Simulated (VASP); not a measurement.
# YSb (F-43m) in VASP: single point with PBEsol

Aim: the single point of YSb with PBEsol.

Everything below comes from runs of VASP 6.6.1. Logs are shortened: lines on timing, memory, paths and dates and some standing lists are left out, and cuts for length are marked.

## (1) The cell of the first run

The structure is cubic, space group F-43m (No. 216). The conventional cell has a = 6.775 Å, b = 6.775 Å, c = 6.775 Å, α = 90.00°, β = 90.00°, γ = 90.00°. Within 3.9 Å of Y (site symmetry -43m) lie 4 Sb at 2.93 Å. Sb (site symmetry -43m) has 4 Y at 2.93 Å within 3.9 Å.

## (2) Single point, PBEsol

Input file INCAR:

```
ALGO = Normal
EDIFF = 1E-6
ENCUT = 520
GGA = PS
ISIF = 2
ISMEAR = 0
LASPH = T
LCHARG = F
LREAL = F
LWAVE = F
NBANDS = 15
NELM = 60
PREC = Accurate
SIGMA = 0.05
```

Input file KPOINTS:

```
k-points
0
Gamma
  10 10 10
```

Input file POSCAR:

```
YSb
1.0
    0.0000000000      3.3876640074      3.3876640074
    3.3876640074      0.0000000000      3.3876640074
    3.3876640074      3.3876640074      0.0000000000
Y Sb
1 1
Direct
    0.0000000000      0.0000000000      0.0000000000
    0.2500000000      0.2500000000      0.2500000000
```

Potentials or basis: VASP PAW PBE potentials, release 64 (Y_sv, Sb).

Run with:

```bash
> cat potpaw_PBE.64/Y_sv/POTCAR potpaw_PBE.64/Sb/POTCAR > POTCAR
> mpirun -np 1 vasp_std > vasp.out
```

OUTCAR:

```text
EDIFF = 1E-6
   ENCUT = 520
   GGA = PS
   ISIF = 2
   ISMEAR = 0
   LASPH = T
   LREAL = F
   NELM = 60
   PREC = Accurate

 ion  position               nearest neighbor table
   1  0.000  0.000  0.000-   2 2.93   2 2.93   2 2.93   2 2.93
   2  0.250  0.250  0.250-   1 2.93   1 2.93   1 2.93   1 2.93

  LATTYP: Found a face centered cubic cell.
 ALAT       =     6.7753280148

  Lattice vectors:

 A1 = (   0.0000000000,   3.3876640074,   3.3876640074)
 A2 = (   3.3876640074,   0.0000000000,   3.3876640074)
 A3 = (   3.3876640074,   3.3876640074,   0.0000000000)

Analysis of symmetry for initial positions (statically):
=====================================================================
 Subroutine PRICEL returns:
 Original cell was already a primitive cell.

 Routine SETGRP: Setting up the symmetry group for a
 face centered cubic supercell.

 Subroutine GETGRP returns: Found 24 space group operations
 (whereof 24 operations were pure point group operations)
 out of a pool of 48 trial point group operations.

The static configuration has the point symmetry T_d .

Analysis of symmetry for dynamics (positions and initial velocities):
=====================================================================
 Subroutine PRICEL returns:
 Original cell was already a primitive cell.

 Routine SETGRP: Setting up the symmetry group for a
 face centered cubic supercell.

 Subroutine GETGRP returns: Found 24 space group operations
 (whereof 24 operations were pure point group operations)
 out of a pool of 48 trial point group operations.

The dynamic configuration has the point symmetry T_d .

 Subroutine INISYM returns: Found 24 space group operations
 (whereof 24 operations are pure point group operations),
 and found     1 'primitive' translations

----------------------------------------------------------------------------------------

                                     Primitive cell

  volume of cell :      77.7555

  direct lattice vectors                    reciprocal lattice vectors
     0.000000000  3.387664007  3.387664007    -0.147594330  0.147594330  0.147594330
     3.387664007  0.000000000  3.387664007     0.147594330 -0.147594330  0.147594330
     3.387664007  3.387664007  0.000000000     0.147594330  0.147594330 -0.147594330

  length of vectors
     4.790880384  4.790880384  4.790880384     0.255640879  0.255640879  0.255640879

  position of ions in fractional coordinates (direct lattice)
     0.000000000  0.000000000  0.000000000
     0.250000000  0.250000000  0.250000000

  ion indices of the primitive-cell ions
   primitive index   ion index
                 1           1
                 2           2
[... 85 lines left out ...]
   EMIN   =  10.00;   EMAX   =-10.00  energy-range for DOS
   EFERMI =   0.00;   METHOD = LEGACY
   ISMEAR =     0;   SIGMA  =   0.05  broadening in eV -4-tet -1-fermi 0-gaus
   EFERMI_NEDOS =   21; number of points for ismear=-14 and -15
   IALGO  =     38    algorithm
   IMIX   =      4    mixing-type and parameters
     AMIX     =   0.40;   BMIX     =  1.00
     AMIX_MAG =   1.60;   BMIX_MAG =  1.00
  volume/ion in A,a.u.               =      38.88       262.36
  Fermi-wavevector in a.u.,A,eV,Ry     =   0.966506  1.826431 12.709659  0.934134
  Thomas-Fermi vector in A             =   2.096313
   LORBIT       =      0    0 simple, 1 ext, 2 COOP (PROOUT), +10 PAW based schemes
   GGA     = PS    functional components
   LHFCALC =     F    Hartree Fock is set to
   AEXX    =    0.0000 exact exchange contribution
   IVDW    =     0    specifies the selected vdW correction
   LEPSILON=     F    determine dielectric tensor
   LRPA    =     F    only Hartree local field effects (RPA)
 non-spin polarized calculation
 Gauss-broadening in eV      SIGMA  =   0.05
  energy-cutoff  :      520.00
  volume of cell :       77.76
 maximum number of plane-waves:      2120
   NGX = 17   NGY = 17   NGZ = 17

 number of electron      16.0000001 magnetization

 Free energy of the ion-electron system (eV)
  ---------------------------------------------------
  ext. energy  EPLUGINS =         0.00000000
  ---------------------------------------------------
  free energy    TOTEN  =       -12.47127474 eV

  energy without entropy =      -12.47127474  energy(sigma->0) =      -12.47127474

 E-fermi :   2.2204     XC(G=0):  -8.4229

 val. band max:        1.9888233268   @ k =   0.5000   0.5000   0.0000
 cond. band min:       3.2901224484   @ k =   0.5000   0.5000   0.0000
 fundamental gap:      1.3012991216
 Fermi energy:         2.2203961750

 k-point     1 :       0.0000    0.0000    0.0000
  band No.  band energies     occupation
      1     -40.1188      2.00000
      2     -20.1254      2.00000
      3     -20.1254      2.00000
      4     -20.1254      2.00000
      5      -6.1387      2.00000
      6       1.3636      2.00000
      7       1.3636      2.00000
      8       1.3636      2.00000
      9       4.7757      0.00000
     10       4.7757      0.00000
     11       4.9019      0.00000
     12       8.4116      0.00000
     13       8.4116      0.00000
     14       8.4116      0.00000
[... 401 lines left out ...]
      2     -20.1646      2.00000
      3     -20.1392      2.00000
      4     -20.1380      2.00000
      5      -5.4633      2.00000
      6       0.1529      2.00000
      7       1.6973      2.00000
      8       1.7994      2.00000
      9       3.5896      0.00000
     10       5.2560      0.00000
     11       5.2683      0.00000
     12       6.1672      0.00000
     13       6.4401      0.00000
     14       8.3604      0.00000
     15       9.5298      0.00000

 [... further k-points ...]

------------------------ aborting loop because EDIFF is reached ----------------------------------------

  FORCE on cell =-STRESS in cart. coord.  units (eV):
  Direction    XX          YY          ZZ          XY          YZ          ZX
  --------------------------------------------------------------------------------------
  -------------------------------------------------------------------------------------
  Total        0.8068961      0.8068961      0.8068961      0.0000000      0.0000000      0.0000000
  in kB       16.6263606     16.6263606     16.6263606      0.0000000      0.0000000      0.0000000
  external PRESSURE =      16.6263606 kB  Pullay stress =       0.0000000 kB

 VOLUME and BASIS-vectors are now :
 -----------------------------------------------------------------------------
  energy-cutoff  :      520.00
  volume of cell :       77.76
      direct lattice vectors                 reciprocal lattice vectors
     0.000000000  3.387664007  3.387664007    -0.147594330  0.147594330  0.147594330
     3.387664007  0.000000000  3.387664007     0.147594330 -0.147594330  0.147594330
     3.387664007  3.387664007  0.000000000     0.147594330  0.147594330 -0.147594330

 POSITION                                       TOTAL-FORCE (eV/Angst)
 -----------------------------------------------------------------------------------
      0.00000      0.00000      0.00000        -0.000000     -0.000000      0.000000
      1.69383      1.69383      1.69383         0.000000      0.000000     -0.000000
 -----------------------------------------------------------------------------------
    total drift:                                0.000000      0.000000      0.000000

  FREE ENERGIE OF THE ION-ELECTRON SYSTEM (eV)
  ---------------------------------------------------
  free  energy   TOTEN  =       -12.4712747390 eV

  energy  without entropy=      -12.4712747390  energy(sigma->0) =      -12.47127474
```

OSZICAR:

```text
N       E                     dE             d eps       ncg     rms          rms(c)
DAV:   1     0.542654677745E+02    0.54265E+02   -0.67646E+03  1410   0.921E+02
DAV:   2    -0.998695983235E+01   -0.64252E+02   -0.59358E+02  1858   0.188E+02
DAV:   3    -0.134244517702E+02   -0.34375E+01   -0.33941E+01  2179   0.331E+01
DAV:   4    -0.135589566031E+02   -0.13450E+00   -0.13441E+00  1898   0.651E+00
DAV:   5    -0.135614167041E+02   -0.24601E-02   -0.24600E-02  2097   0.776E-01    0.245E+01
DAV:   6    -0.125503268623E+02    0.10111E+01   -0.14414E+00  1641   0.596E+00    0.178E+01
DAV:   7    -0.125076249358E+02    0.42702E-01   -0.94091E-01  1928   0.482E+00    0.414E+00
DAV:   8    -0.124765193666E+02    0.31106E-01   -0.29710E-01  1641   0.303E+00    0.670E-01
DAV:   9    -0.124715240875E+02    0.49953E-02   -0.15880E-02  1571   0.847E-01    0.225E-01
DAV:  10    -0.124712933121E+02    0.23078E-03   -0.29336E-03  1907   0.302E-01    0.215E-01
DAV:  11    -0.124712917910E+02    0.15211E-05   -0.23430E-04  1530   0.130E-01    0.949E-02
DAV:  12    -0.124712764825E+02    0.15309E-04   -0.24812E-05  2034   0.302E-02    0.219E-02
DAV:  13    -0.124712749072E+02    0.15753E-05   -0.27385E-05  1932   0.299E-02    0.115E-02
DAV:  14    -0.124712747390E+02    0.16821E-06   -0.29790E-06  1667   0.922E-03
   1 F= -.12471275E+02 E0= -.12471275E+02  d E =-.820259E-13
```

Wall time 95 s (1 thread of AMD EPYC 7R43 (Zen 3), shared host); peak memory 0.21 GiB.

What came out:

| Item | Value |
| --- | --- |
| Free energy | -12.4713 eV |
| Pressure | 1.7 GPa |
| Band gap on the k mesh | 1.30 eV, direct |

Caveat: the PAW data sets were made with another functional, which shifts forces and pressure a little; spin-orbit coupling is left out, which moves the levels of the heavy elements.
